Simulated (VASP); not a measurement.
Level of theory: PBE GGA, VASP's PBE PAW potentials (set 64) (plane waves; VASP).

VASP ran on this input.

**INCAR**
```
SYSTEM = Rh16HO
PREC = Normal
ENCUT = 400
EDIFF = 1E-6
NELM = 100
ALGO = Normal
LREAL = .FALSE.
LASPH = .TRUE.
ISMEAR = 1
SIGMA = 0.1
GGA = PE
LMAXMIX = 4
LWAVE = .FALSE.
LCHARG = .FALSE.
NELMIN = 4
LDIPOL = .TRUE.
IDIPOL = 3
DIPOL = 0.5 0.5 0.5
LVHAR = .TRUE.
LORBIT = 11
```

### KPOINTS
```
Regular mesh
0
G
  6 6 1
```

POSCAR:
```
Rh16HO
1
    5.4076469861     0.0000000000     0.0000000000
    2.7038234931     4.6831597530     0.0000000000
    0.0000000000     0.0000000000    20.7106107849
Rh O H
16 1 1
Direct
  0.0000000000   0.0000000000   0.3434069422
  0.4994071993   0.0011856013   0.3435384332
  0.0011856013   0.4994071993   0.3435384332
  0.4994071993   0.4994071993   0.3435384332
  0.1664684596   0.1664684596   0.4483860516
  0.6670640807   0.1664684596   0.4483860516
  0.1664684596   0.6670640807   0.4483860516
  0.6666670000   0.6666670000   0.4476270561
  0.8348985093   0.3302019815   0.5533825648
  0.3333330000   0.3333330000   0.5516765407
  0.8348985093   0.8348985093   0.5533825648
  0.3302019815   0.8348985093   0.5533825648
  0.0000000000   0.0000000000   0.6617635328
  0.4992623755   0.0014752490   0.6568107225
  0.0014752490   0.4992623755   0.6568107225
  0.4992623755   0.4992623755   0.6568107225
  0.0000000000   0.0000000000   0.7559841372
  0.0000000000   0.0000000000   0.8027114747
```

POTCAR, in this order: Rh O H (PBE.64 set). Program: vasp_std. Read from the step before: WAVECAR.

What VASP printed:

**OSZICAR**
```
       N       E                     dE             d eps       ncg     rms          rms(c)
DAV:   1    -0.119757553849E+03   -0.11976E+03   -0.29644E-01  2012   0.209E+00    0.365E+00
DAV:   2    -0.160101107623E+03   -0.40344E+02   -0.63837E+01  2196   0.536E+01    0.494E+01
DAV:   3    -0.119738752147E+03    0.40362E+02   -0.40449E+01  2056   0.332E+01    0.848E+00
DAV:   4    -0.119677207658E+03    0.61544E-01   -0.61648E+00  1636   0.682E+00    0.288E+00
DAV:   5    -0.119654372997E+03    0.22835E-01   -0.40941E-01  1646   0.243E+00    0.731E-01
DAV:   6    -0.119659104163E+03   -0.47312E-02   -0.71928E-02  1622   0.120E+00    0.772E-01
DAV:   7    -0.119654670024E+03    0.44341E-02   -0.21539E-02  1516   0.812E-01    0.261E-01
DAV:   8    -0.119654400748E+03    0.26928E-03   -0.38431E-03  1516   0.353E-01    0.209E-01
DAV:   9    -0.119654194869E+03    0.20588E-03   -0.10021E-03  1596   0.180E-01    0.151E-01
DAV:  10    -0.119654321699E+03   -0.12683E-03   -0.50361E-04  1656   0.106E-01    0.199E-01
DAV:  11    -0.119654276012E+03    0.45687E-04   -0.25992E-04  1580   0.928E-02    0.170E-01
DAV:  12    -0.119654154969E+03    0.12104E-03   -0.86410E-04  1740   0.130E-01    0.756E-02
DAV:  13    -0.119654109002E+03    0.45967E-04   -0.19708E-04  1618   0.789E-02    0.340E-02
DAV:  14    -0.119654124857E+03   -0.15855E-04   -0.99324E-05  1626   0.469E-02    0.593E-02
DAV:  15    -0.119654129862E+03   -0.50050E-05   -0.17733E-05  1544   0.228E-02    0.670E-02
DAV:  16    -0.119654107321E+03    0.22541E-04   -0.33623E-05  1398   0.252E-02    0.233E-02
DAV:  17    -0.119654107336E+03   -0.15254E-07   -0.52656E-06   980   0.868E-03
   1 F= -.11965411E+03 E0= -.11965427E+03  d E =0.477957E-03
```

File OUTCAR:
```
------------------------ aborting loop because EDIFF is reached ----------------------------------------
  FORCE on cell =-STRESS in cart. coord.  units (eV):
  Direction    XX          YY          ZZ          XY          YZ          ZX
  --------------------------------------------------------------------------------------
  Total       -7.4191036     -7.4191038     -1.1446134     -0.0000000      0.0000000      0.0000000
  in kB      -22.6632298    -22.6632307     -3.4964651     -0.0000000      0.0000000      0.0000000
  external PRESSURE =     -16.2743085 kB  Pullay stress =       0.0000000 kB
  volume of cell :      524.49
      direct lattice vectors                 reciprocal lattice vectors
     5.407646986  0.000000000  0.000000000     0.184923314 -0.106765523  0.000000000
     2.703823493  4.683159753  0.000000000     0.000000000  0.213531046  0.000000000
     0.000000000  0.000000000 20.710610785     0.000000000  0.000000000  0.048284428
 POSITION                                       TOTAL-FORCE (eV/Angst)
 -----------------------------------------------------------------------------------
      0.00000      0.00000      7.11217        -0.000000     -0.000000     -0.043209
      2.70382      0.00555      7.11489        -0.000000     -0.013524     -0.031526
      1.35672      2.33880      7.11489        -0.011712      0.006762     -0.031526
      4.05093      2.33880      7.11489         0.011712      0.006762     -0.031526
      1.35030      0.77960      9.28635        -0.021590     -0.012465      0.007139
      4.05735      0.77960      9.28635         0.021590     -0.012465      0.007139
      2.70383      3.12397      9.28635         0.000000      0.024930      0.007139
      5.40765      3.12211      9.27063         0.000000     -0.000000     -0.005342
      5.40764      1.54639     11.46089         0.000000      0.038002      0.061935
      2.70382      1.56105     11.42556         0.000000     -0.000000      0.131521
      6.77225      3.90996     11.46089        -0.032911     -0.019001      0.061935
      4.04303      3.90996     11.46089         0.032911     -0.019001      0.061935
      0.00000      0.00000     13.70553        -0.000000     -0.000000     -0.064350
      2.70382      0.00691     13.60295        -0.000000     -0.038218      0.013144
      1.35789      2.33813     13.60295        -0.033098      0.019109      0.013144
      4.04975      2.33813     13.60295         0.033098      0.019109      0.013144
      0.00000      0.00000     15.65689        -0.000000     -0.000000     -0.044343
      0.00000      0.00000     16.62464        -0.000000     -0.000000     -0.126349
 -----------------------------------------------------------------------------------
    total drift:                                0.000129      0.000075      0.005521
  FREE ENERGIE OF THE ION-ELECTRON SYSTEM (eV)
  ---------------------------------------------------
  free  energy   TOTEN  =      -119.6541073361 eV

  energy  without entropy=     -119.6545852934  energy(sigma->0) =     -119.65426666

 total charge

# of ion       s       p       d       tot
------------------------------------------
    1        0.479   0.421   7.363   8.264
    2        0.481   0.424   7.359   8.264
    3        0.481   0.424   7.359   8.264
    4        0.481   0.424   7.359   8.264
    5        0.503   0.584   7.347   8.433
    6        0.503   0.584   7.347   8.433
    7        0.503   0.584   7.347   8.433
    8        0.497   0.572   7.355   8.424
    9        0.501   0.581   7.340   8.423
   10        0.505   0.585   7.351   8.441
   11        0.501   0.581   7.340   8.423
   12        0.501   0.581   7.340   8.423
   13        0.476   0.560   7.291   8.327
   14        0.466   0.412   7.392   8.270
   15        0.466   0.412   7.392   8.270
   16        0.466   0.412   7.392   8.270
   17        1.565   3.527   0.000   5.092
   18        0.605   0.121   0.000   0.726
--------------------------------------------------
tot          9.981  11.788 117.675 139.443
```
(Selected blocks of OUTCAR.)

This is a single-point run: the electrons converged, the atoms were not moved, and forces of up to 0.13 eV/Å remain.  At this cut-off the stress carries a Pulay error, which pulls relaxed volumes low.

The cell is a thin slab with vacuum, built from Rh (fcc): (111) face, OH adsorbed on top of a Rh atom. The OH stands upright, where symmetry cancels any sideways force on it, so this run does not show whether it would rather tilt.
